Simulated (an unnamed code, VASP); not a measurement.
# PtSe2: VASP beside the unnamed code, part 2 of 3

Aim: how closely do two programs agree when they are given the same cell, functional and k mesh? The cell is taken from a series of runs on this material, whose earlier steps may have relaxed, scaled, displaced or heated it; both programs get it as it stands.

VASP 6.6.1 and the unnamed code.

So far: The starting structure; the unnamed code: zone-centre phonons, PBE, pair 1.

**3. VASP: zone-centre phonons, PBE, pair 1**

Level of this step: PBE; plane waves and PAW (Pt, Se) (VASP).

The same cell, functional and mesh now go to VASP, with its own data sets.

Lines of VASP's logs that name or quote its potential files are left out.

The input, INCAR:

```
SYSTEM = PtSe2
PREC = Accurate
ENCUT = 500
EDIFF = 1E-08
NELM = 120
ISMEAR = 0
SIGMA = 0.01
LREAL = .FALSE.
ALGO = Normal
GGA = PE
NBANDS = 17
LASPH = .TRUE.
LORBIT = 11
LWAVE = .FALSE.
LCHARG = .FALSE.
ISIF = 2
IBRION = 8
GGA_COMPAT = .FALSE.
EFERMI = MIDGAP
NELMDL = -8
KPAR = 2
```

The input, POSCAR:

```
PtSe2
1.0
    3.7481554773      0.0000000000      0.0000000000
   -1.8740777386      3.3109178178      0.0000000000
    0.0000000000      0.0000000000     29.9272000000
Pt Se
1 2
Direct
    0.0000000000      0.0000000000      0.3341441899
    0.3314392458      0.6628784915      0.3771707530
    0.6685607542      0.3371215085      0.2911176268
```

The input, KPOINTS:

```
Automatic mesh
0
Gamma
9 9 1
0 0 0
```

The projector-augmented-wave data sets are Pt and Se (PBE family, release 64).

The run is started by

```console
> mpirun -np 2 vasp_std
```

Numbers of over 12 decimals in the logs are rounded to 6 here.

What it wrote:

```text
[banner, memory and clock lines left out]
running    2 mpi-ranks, on    1 nodes
 distrk:  each k-point on    1 cores,    2 groups
 distr:  one band on    1 cores,    1 groups

 POSCAR found type information on POSCAR PtSe
 POSCAR found :  2 types and       3 ions
 LDA part: xc-table for (Slater+PW92), standard interpolation
 POSCAR, INCAR and KPOINTS ok, starting setup
 FFT: planning ... GRIDC
 FFT: planning ... GRID_SOFT
 FFT: planning ... GRID
 WAVECAR not read
 entering main loop
       N       E                     dE             d eps       ncg     rms          rms(c)
DAV:   1     0.169541512599E+03    0.16954E+03   -0.64798E+03   850   0.864E+02
DAV:   2     0.442424959666E+01   -0.16512E+03   -0.15749E+03  1488   0.151E+02
DAV:   3    -0.148558817221E+02   -0.19280E+02   -0.19174E+02  1074   0.677E+01
DAV:   4    -0.151346764907E+02   -0.27879E+00   -0.27832E+00  1183   0.985E+00
DAV:   5    -0.151397587215E+02   -0.50822E-02   -0.50816E-02  1214   0.120E+00
DAV:   6    -0.151398792653E+02   -0.12054E-03   -0.12054E-03  1200   0.171E-01
DAV:   7    -0.151398845390E+02   -0.52737E-05   -0.52737E-05  1285   0.295E-02
DAV:   8    -0.151398846346E+02   -0.95572E-07   -0.95430E-07  1216   0.310E-03    0.116E+01
DAV:   9    -0.145164275451E+02    0.62346E+00   -0.50676E+00   997   0.204E+01    0.667E+00
DAV:  10    -0.143349945322E+02    0.18143E+00   -0.14588E+00   939   0.116E+01    0.306E+00
DAV:  11    -0.142890687102E+02    0.45926E-01   -0.10956E-01  1089   0.309E+00    0.717E-01
DAV:  12    -0.142847971939E+02    0.42715E-02   -0.26161E-02  1173   0.136E+00    0.207E-01
DAV:  13    -0.142849520083E+02   -0.15481E-03   -0.15157E-03  1118   0.264E-01    0.172E-01
DAV:  14    -0.142851872471E+02   -0.23524E-03   -0.28491E-04  1119   0.155E-01    0.116E-01
[...]
DAV:  24    -0.142851981185E+02   -0.10154E-05   -0.12922E-08   933   0.559E-04    0.175E-04
DAV:  25    -0.142851996813E+02   -0.15628E-05   -0.46112E-08   902   0.648E-04    0.768E-04
DAV:  26    -0.142851999504E+02   -0.26910E-06   -0.10761E-08   940   0.490E-04    0.135E-04
DAV:  27    -0.142852001537E+02   -0.20324E-06   -0.37591E-09   942   0.319E-04    0.211E-04
DAV:  28    -0.142852003253E+02   -0.17168E-06   -0.88397E-10   851   0.151E-04    0.133E-04
DAV:  29    -0.142852003877E+02   -0.62391E-07    0.20044E-10   870   0.954E-05    0.308E-05
DAV:  30    -0.142852004333E+02   -0.45549E-07    0.35893E-10   798   0.685E-05    0.408E-05
DAV:  31    -0.142852004394E+02   -0.61282E-08    0.81380E-10   918   0.269E-05
   1 F= -.14285200E+02 E0= -.14285200E+02  d E =0.000000E+00
 Linear response reoptimize wavefunctions to high precision
DAV:   1    -0.142852004460E+02   -0.65927E-08    0.79288E-10   721   0.266E-05
DAV:   2    -0.142852004460E+02   -0.72760E-11    0.83730E-10   967   0.817E-06
 Linear response DOF=           6
 Linear response progress:
  Degree of freedom:   1/  6
       N       E                     dE             d eps       ncg     rms          rms(c)
RMM:   1    -0.253435464626E+00   -0.25344E+00   -0.25270E-01  1545   0.331E+00
RMM:   2    -0.246873599360E+00    0.65619E-02   -0.76226E-03  1309   0.518E-01    0.209E-01
RMM:   3    -0.246719829750E+00    0.15377E-03   -0.46579E-04  1281   0.129E-01    0.126E-01
RMM:   4    -0.247292215125E+00   -0.57239E-03   -0.75810E-04  1336   0.153E-01    0.230E-02
RMM:   5    -0.247265696093E+00    0.26519E-04   -0.46962E-05  1341   0.422E-02    0.990E-03
RMM:   6    -0.247273062397E+00   -0.73663E-05   -0.85362E-06  1408   0.162E-02    0.183E-03
RMM:   7    -0.247259515146E+00    0.13547E-04   -0.13375E-06  1450   0.647E-03    0.122E-03
RMM:   8    -0.247251013075E+00    0.85021E-05   -0.15705E-07  1414   0.208E-03    0.219E-04
RMM:   9    -0.247248456934E+00    0.25561E-05   -0.40534E-09  1506   0.780E-04    0.213E-04
RMM:  10    -0.247249268894E+00   -0.81196E-06   -0.19908E-08  1475   0.498E-04    0.353E-05
RMM:  11    -0.247249612097E+00   -0.34320E-06   -0.55243E-08  1522   0.111E-04    0.136E-05
RMM:  12    -0.247249768881E+00   -0.15678E-06   -0.27840E-08  1514   0.376E-05    0.169E-06
RMM:  13    -0.247249778893E+00   -0.10012E-07   -0.32783E-08  1580   0.179E-05    0.282E-06
RMM:  14    -0.247249763954E+00    0.14940E-07    0.13019E-08  1533   0.160E-05    0.369E-07
RMM:  15    -0.247249761099E+00    0.28547E-08    0.94695E-09  1455   0.139E-05    0.362E-07
 first order change of Fermi-energy   0.12113E-02
 force on displaced ion       1 direction 1 : -14.275   0.000   0.000
 Linear response progress:
  Degree of freedom:   2/  6
       N       E                     dE             d eps       ncg     rms          rms(c)
RMM:   1    -0.253592646562E+00   -0.25359E+00   -0.25185E-01  1577   0.331E+00
RMM:   2    -0.247032811599E+00    0.65598E-02   -0.75825E-03  1308   0.520E-01    0.209E-01
RMM:   3    -0.246874722397E+00    0.15809E-03   -0.45783E-04  1288   0.128E-01    0.126E-01
RMM:   4    -0.247423314293E+00   -0.54859E-03   -0.73224E-04  1349   0.150E-01    0.227E-02
RMM:   5    -0.247401280368E+00    0.22034E-04   -0.41312E-05  1448   0.395E-02    0.107E-02
RMM:   6    -0.247400895757E+00    0.38461E-06   -0.12765E-05  1497   0.188E-02    0.341E-03
RMM:   7    -0.247398268436E+00    0.26273E-05   -0.10196E-06  1501   0.549E-03    0.103E-03
RMM:   8    -0.247387156967E+00    0.11111E-04   -0.11740E-07  1488   0.182E-03    0.639E-04
[...]
RMM:   3    -0.283804953775E+00    0.23004E-03   -0.86660E-04  1451   0.163E-01    0.126E-01
RMM:   4    -0.284214135123E+00   -0.40918E-03   -0.63300E-04  1499   0.137E-01    0.442E-02
RMM:   5    -0.284336696569E+00   -0.12256E-03   -0.85684E-05  1499   0.453E-02    0.179E-02
RMM:   6    -0.284322825097E+00    0.13871E-04   -0.55380E-05  1472   0.373E-02    0.474E-03
RMM:   7    -0.284319312244E+00    0.35129E-05   -0.44091E-06  1483   0.120E-02    0.204E-03
RMM:   8    -0.284291103843E+00    0.28208E-04   -0.18731E-07  1519   0.254E-03    0.461E-04
RMM:   9    -0.284293848282E+00   -0.27444E-05   -0.27304E-08  1500   0.544E-04    0.198E-04
RMM:  10    -0.284293112845E+00    0.73544E-06   -0.42905E-08  1535   0.499E-04    0.944E-05
RMM:  11    -0.284293218187E+00   -0.10534E-06   -0.67490E-08  1534   0.252E-04    0.604E-05
RMM:  12    -0.284293656019E+00   -0.43783E-06   -0.17085E-07  1554   0.200E-04    0.360E-05
RMM:  13    -0.284293890868E+00   -0.23485E-06   -0.48457E-07  1578   0.126E-04    0.234E-05
RMM:  14    -0.284293733608E+00    0.15726E-06   -0.12702E-07  1611   0.122E-04    0.164E-05
RMM:  15    -0.284293627002E+00    0.10661E-06   -0.31034E-07  1620   0.579E-05    0.778E-06
RMM:  16    -0.284293567451E+00    0.59550E-07   -0.56836E-08  1648   0.599E-05    0.540E-06
RMM:  17    -0.284293626995E+00   -0.59543E-07   -0.93199E-08  1648   0.341E-05    0.436E-06
RMM:  18    -0.284293645462E+00   -0.18468E-07   -0.11459E-08  1645   0.250E-05    0.167E-06
RMM:  19    -0.284293639370E+00    0.60929E-08   -0.36731E-08  1558   0.156E-05    0.683E-07
 first order change of Fermi-energy   0.43866E-03
 force on displaced ion       1 direction 3 :   0.000   0.184 -15.713
 Linear response progress:
  Degree of freedom:   4/  6
       N       E                     dE             d eps       ncg     rms          rms(c)
RMM:   1    -0.759736400391E-01   -0.75974E-01    0.62475E-02  3348   0.150E+00
RMM:   2    -0.753796636785E-01    0.59398E-03   -0.22563E-03  2199   0.241E-01    0.104E-01
RMM:   3    -0.753675393086E-01    0.12124E-04   -0.92034E-05  2262   0.507E-02    0.602E-02
RMM:   4    -0.754079357984E-01   -0.40396E-04   -0.32232E-05  2391   0.360E-02    0.571E-03
RMM:   5    -0.753989701563E-01    0.89656E-05   -0.89975E-07  2475   0.587E-03    0.201E-03
RMM:   6    -0.753933862664E-01    0.55839E-05   -0.23474E-07  2495   0.226E-03    0.415E-04
RMM:   7    -0.753940901488E-01   -0.70388E-06   -0.87024E-09  2516   0.669E-04    0.177E-04
RMM:   8    -0.753943783247E-01   -0.28818E-06   -0.14932E-07  2520   0.299E-04    0.638E-05
RMM:   9    -0.753943096923E-01    0.68632E-07    0.79416E-09  2547   0.903E-05    0.347E-05
RMM:  10    -0.753942660704E-01    0.43622E-07   -0.95580E-09  2484   0.786E-05    0.653E-06
RMM:  11    -0.753942848351E-01   -0.18765E-07   -0.44629E-08  2622   0.194E-05    0.359E-06
RMM:  12    -0.753943023744E-01   -0.17539E-07   -0.44665E-09  2511   0.139E-05    0.797E-07
RMM:  13    -0.753943037621E-01   -0.13877E-08   -0.30572E-09  2384   0.979E-06    0.315E-07
 first order change of Fermi-energy  -0.85151E-03
 force on displaced ion       2 direction 1 :  -7.770   0.001  -0.000
 Linear response progress:
  Degree of freedom:   5/  6
       N       E                     dE             d eps       ncg     rms          rms(c)
RMM:   1    -0.764988421282E-01   -0.76499E-01    0.62340E-02  2034   0.150E+00
RMM:   2    -0.757730453187E-01    0.72580E-03   -0.23024E-03  1342   0.244E-01    0.105E-01
RMM:   3    -0.757550988473E-01    0.17946E-04   -0.88285E-05  1378   0.512E-02    0.606E-02
RMM:   4    -0.757985394153E-01   -0.43441E-04   -0.34384E-05  1468   0.367E-02    0.607E-03
RMM:   5    -0.757904342010E-01    0.81052E-05   -0.70046E-07  1538   0.642E-03    0.303E-03
RMM:   6    -0.757841735198E-01    0.62607E-05   -0.73510E-07  1526   0.301E-03    0.916E-04
RMM:   7    -0.757824793766E-01    0.16941E-05    0.73933E-09  1532   0.100E-03    0.296E-04
RMM:   8    -0.757835148875E-01   -0.10355E-05   -0.30264E-08  1546   0.560E-04    0.691E-05
RMM:   9    -0.757833473528E-01    0.16753E-06   -0.13369E-08  1557   0.124E-04    0.364E-05
RMM:  10    -0.757832940565E-01    0.53296E-07   -0.23109E-08  1531   0.814E-05    0.736E-06
RMM:  11    -0.757833069477E-01   -0.12891E-07   -0.58055E-08  1586   0.204E-05    0.392E-06
RMM:  12    -0.757833265151E-01   -0.19567E-07   -0.34484E-08  1550   0.156E-05    0.138E-06
RMM:  13    -0.757833279606E-01   -0.14454E-08   -0.49732E-08  1481   0.111E-05    0.625E-07
 first order change of Fermi-energy  -0.71488E+00
 force on displaced ion       2 direction 2 :  -0.000  -7.484   0.077
 Linear response progress:
  Degree of freedom:   6/  6
       N       E                     dE             d eps       ncg     rms          rms(c)
RMM:   1    -0.113978805620E+00   -0.11398E+00    0.53619E-02  1957   0.145E+00
RMM:   2    -0.112868639882E+00    0.11102E-02   -0.21156E-03  1372   0.245E-01    0.152E-01
RMM:   3    -0.112678678953E+00    0.18996E-03   -0.16258E-04  1517   0.590E-02    0.943E-02
RMM:   4    -0.112586482488E+00    0.92196E-04   -0.12446E-04  1530   0.593E-02    0.234E-02
RMM:   5    -0.112591429329E+00   -0.49468E-05   -0.22660E-05  1524   0.236E-02    0.796E-03
RMM:   6    -0.112616689784E+00   -0.25260E-04   -0.16828E-06  1495   0.661E-03    0.265E-03
RMM:   7    -0.112623842314E+00   -0.71525E-05   -0.40454E-07  1541   0.221E-03    0.791E-04
RMM:   8    -0.112624550069E+00   -0.70775E-06   -0.25035E-08  1528   0.761E-04    0.496E-04
RMM:   9    -0.112625749695E+00   -0.11996E-05   -0.75409E-08  1531   0.869E-04    0.249E-04
RMM:  10    -0.112629014525E+00   -0.32648E-05   -0.33617E-08  1519   0.470E-04    0.175E-04
RMM:  11    -0.112632592201E+00   -0.35777E-05   -0.66401E-08  1554   0.567E-04    0.780E-05
RMM:  12    -0.112633432243E+00   -0.84004E-06   -0.45423E-08  1630   0.297E-04    0.405E-05
RMM:  13    -0.112633676775E+00   -0.24453E-06   -0.13841E-07  1580   0.150E-04    0.261E-05
RMM:  14    -0.112633763964E+00   -0.87189E-07   -0.32932E-07  1666   0.142E-04    0.118E-05
RMM:  15    -0.112633804595E+00   -0.40631E-07   -0.14359E-07  1640   0.656E-05    0.667E-06
RMM:  16    -0.112633820973E+00   -0.16377E-07   -0.90923E-08  1646   0.506E-05    0.345E-06
RMM:  17    -0.112633838772E+00   -0.17800E-07   -0.93830E-08  1604   0.324E-05    0.249E-06
RMM:  18    -0.112633848347E+00   -0.95749E-08   -0.39680E-08  1568   0.207E-05    0.125E-06
 first order change of Fermi-energy  -0.14039E+00
 force on displaced ion       2 direction 3 :   0.000   0.077  -9.414
 Linear response finished
```

OUTCAR, selected parts (step 3):

```text
ion  position               nearest neighbor table
   1  0.000  0.000  0.334-   3 2.53   2 2.53   3 2.53   2 2.53   3 2.54   2 2.54
   2  0.331  0.663  0.377-   1 2.53   1 2.53   1 2.54
   3  0.669  0.337  0.291-   1 2.53   1 2.53   1 2.54

  LATTYP: Found a base centered orthorhombic cell.
 ALAT       =     3.7481554773
 B/A-ratio  =     1.7666918237
 C/A-ratio  =     7.9845140313

 Subroutine GETGRP returns: Found  4 space group operations
 (whereof  2 operations were pure point group operations)

The static configuration has the point symmetry C_1h.
 The point group associated with its full space group is C_2h.

 Found     25 irreducible k-points:

   k-points           NKPTS =     25   k-points in BZ     NKDIM =     25   number of bands    NBANDS=     17

   dimension x,y,z NGX =    28 NGY =   28 NGZ =  224
   dimension x,y,z NGXF=    56 NGYF=   56 NGZF=  448

   ENCUT  =  500.0 eV  36.75 Ry    6.06 a.u.   6.83  6.94 54.56*2*pi/ulx,y,z

   NELECT =      22.0000    total number of electrons

 k-points in reciprocal lattice and weights: Automatic mesh
   0.00000000  0.00000000  0.00000000       0.012
   0.11111111 -0.00000000  0.00000000       0.049
   0.22222222 -0.00000000  0.00000000       0.049
   0.33333333  0.00000000  0.00000000       0.049
   0.44444444 -0.00000000  0.00000000       0.049
   0.00000000  0.11111111  0.00000000       0.025
   0.11111111  0.11111111  0.00000000       0.049
   0.22222222  0.11111111  0.00000000       0.049
   0.33333333  0.11111111  0.00000000       0.049
[...]
0.00000000  0.44444444  0.00000000       0.025
   0.11111111  0.44444444  0.00000000       0.025

 average (electrostatic) potential at core
       1 -77.9681       2 -61.9694       3 -61.9694

  Total       -0.3074387     -1.1222192     -0.0179508     -0.0000000      0.0008110      0.0000000
  in kB       -1.3262856     -4.8412354     -0.0774393     -0.0000000      0.0034986      0.0000000
  external PRESSURE =      -2.0816534 kB  Pullay stress =       0.0000000 kB

  energy-cutoff  :      500.00
  volume of cell :      371.39
      direct lattice vectors                 reciprocal lattice vectors
     3.748155477  0.000000000  0.000000000     0.266797897  0.151015527  0.000000000
    -1.874077739  3.310917818  0.000000000     0.000000000  0.302031055  0.000000000
     0.000000000  0.000000000 29.927200000     0.000000000  0.000000000  0.033414419

 POSITION                                       TOTAL-FORCE (eV/Angst)
 -----------------------------------------------------------------------------------
      0.00000      0.00000     10.00000         0.000000      0.000000      0.000000
      0.00000      2.19474     11.28766         0.000000      0.000326     -0.001664
      1.87408      1.11618      8.71234        -0.000000     -0.000326      0.001664
 -----------------------------------------------------------------------------------
    total drift:                               -0.000000      0.000001     -0.000042

 Eigenvectors and eigenvalues of the dynamical matrix
 ----------------------------------------------------

   1 f  =    6.635380 THz    41.691325 2PiTHz  221.332467 cm-1    27.441716 meV
             X         Y         Z           dx          dy          dz
      0.000000  0.000000 10.000000     0.000000    0.059984   -0.666323
      0.000000  2.194736 11.287665    -0.000000   -0.047045    0.523445
      1.874078  1.116182  8.712335    -0.000000   -0.047045    0.523445

   2 f  =    6.322279 THz    39.724051 2PiTHz  210.888530 cm-1    26.146834 meV
             X         Y         Z           dx          dy          dz
      0.000000  0.000000 10.000000     0.668891    0.000000    0.000000
      0.000000  2.194736 11.287665    -0.525635   -0.000000   -0.000000
      1.874078  1.116182  8.712335    -0.525635   -0.000000   -0.000000

   3 f  =    6.193837 THz    38.917028 2PiTHz  206.604174 cm-1    25.615641 meV
             X         Y         Z           dx          dy          dz
      0.000000  0.000000 10.000000    -0.000000    0.666139    0.059883
      0.000000  2.194736 11.287665     0.000000   -0.523562   -0.047109
      1.874078  1.116182  8.712335     0.000000   -0.523562   -0.047109

   4 f  =    5.829661 THz    36.628842 2PiTHz  194.456568 cm-1    24.109531 meV
             X         Y         Z           dx          dy          dz
      0.000000  0.000000 10.000000     0.000000   -0.000000   -0.000000
      0.000000  2.194736 11.287665    -0.000000   -0.016059    0.706924
      1.874078  1.116182  8.712335     0.000000    0.016059   -0.706924

   5 f  =    5.100140 THz    32.045125 2PiTHz  170.122359 cm-1    21.092475 meV
             X         Y         Z           dx          dy          dz
      0.000000  0.000000 10.000000     0.000000   -0.000000   -0.000000
      0.000000  2.194736 11.287665     0.707107    0.000000    0.000000
      1.874078  1.116182  8.712335    -0.707107   -0.000000   -0.000000

   6 f  =    5.009487 THz    31.475533 2PiTHz  167.098487 cm-1    20.717563 meV
             X         Y         Z           dx          dy          dz
      0.000000  0.000000 10.000000     0.000000    0.000000    0.000000
      0.000000  2.194736 11.287665     0.000000   -0.706924   -0.016059
      1.874078  1.116182  8.712335    -0.000000    0.706924    0.016059

   7 f/i=    0.000302 THz     0.001895 2PiTHz    0.010058 cm-1     0.001247 meV
             X         Y         Z           dx          dy          dz
      0.000000  0.000000 10.000000     0.000000    0.689420    0.278176
      0.000000  2.194736 11.287665     0.000000    0.438567    0.176968
      1.874078  1.116182  8.712335     0.000000    0.438567    0.176968

   8 f/i=    0.000316 THz     0.001984 2PiTHz    0.010534 cm-1     0.001306 meV
             X         Y         Z           dx          dy          dz
      0.000000  0.000000 10.000000     0.743361   -0.000000   -0.000000
      0.000000  2.194736 11.287665     0.472977   -0.000000   -0.000000
      1.874078  1.116182  8.712335     0.472977   -0.000000   -0.000000

   9 f/i=    0.001548 THz     0.009726 2PiTHz    0.051635 cm-1     0.006402 meV
             X         Y         Z           dx          dy          dz
      0.000000  0.000000 10.000000    -0.000000   -0.278137    0.689235
      0.000000  2.194736 11.287665    -0.000000   -0.176999    0.438712
      1.874078  1.116182  8.712335    -0.000000   -0.176999    0.438712

 ELASTIC MODULI CONTR FROM IONIC RELAXATION (kBar)
 Direction    XX          YY          ZZ          XY          YZ          ZX
 --------------------------------------------------------------------------------
 XX        -133.7891    -73.9953   -127.4331     -0.0000     61.5175      0.0000
 YY         -73.9953   -121.1101   -124.4655     -0.0000    -51.9490     -0.0000
 ZZ        -127.4331   -124.4655   -157.7254     -0.0000      0.7129      0.0000
 XY          -0.0000     -0.0000     -0.0000    -31.3367     -0.0000     59.4426
 YZ          61.5175    -51.9490      0.7129     -0.0000   -120.4643     -0.0000
 ZX           0.0000     -0.0000      0.0000     59.4426     -0.0000   -112.7564
 --------------------------------------------------------------------------------
```

**4. Side by side**

Known differences besides the potentials themselves: fixed occupations in the unnamed code, narrow Gaussian smearing in VASP; the unnamed code cuts the interaction across the vacuum, VASP repeats the sheet without a dipole correction; the data sets hold 50 valence electrons in the unnamed code (on its PAW soft_1 files) and 22 in VASP; the cutoff is 420 eV in the unnamed code and 500 eV in VASP. Total energies have different zeros and are not compared.

Both answers:

| quantity | unnamed code | VASP | difference |
| --- | --- | --- | --- |
| optical mode 1 (cm⁻¹) | 167.3 | 167.1 | +0.10 % |
| optical mode 2 (cm⁻¹) | 170.2 | 170.1 | +0.06 % |
| optical mode 3 (cm⁻¹) | 194.3 | 194.5 | -0.05 % |
| optical mode 4 (cm⁻¹) | 206.2 | 206.6 | -0.21 % |
| optical mode 5 (cm⁻¹) | 210.6 | 210.9 | -0.15 % |
| optical mode 6 (cm⁻¹) | 221.0 | 221.3 | -0.16 % |

Modes are paired by rising frequency, not by their patterns, so a pair may set unlike modes beside each other; they are those without the splitting of longitudinal modes. Where the cell holds vacuum, a pressure given here is an average over it and none of the material.

(Continued in part 3 of 3.)

[Lines on the potential files, build, host, timing and source positions are cut from VASP's logs without a mark.]

[Logs are printed without paths, hosts, clocks, repeated set-up lines and the standing remarks that a program may print on its own settings, such as how far it seeks lower states.]

[Hosts, paths, dates, database ids (printed as entryN), source tags and the programs' standing remarks are cut or masked in the printed files.]

[VASP runs that did not converge can be left out without a line of their own.]
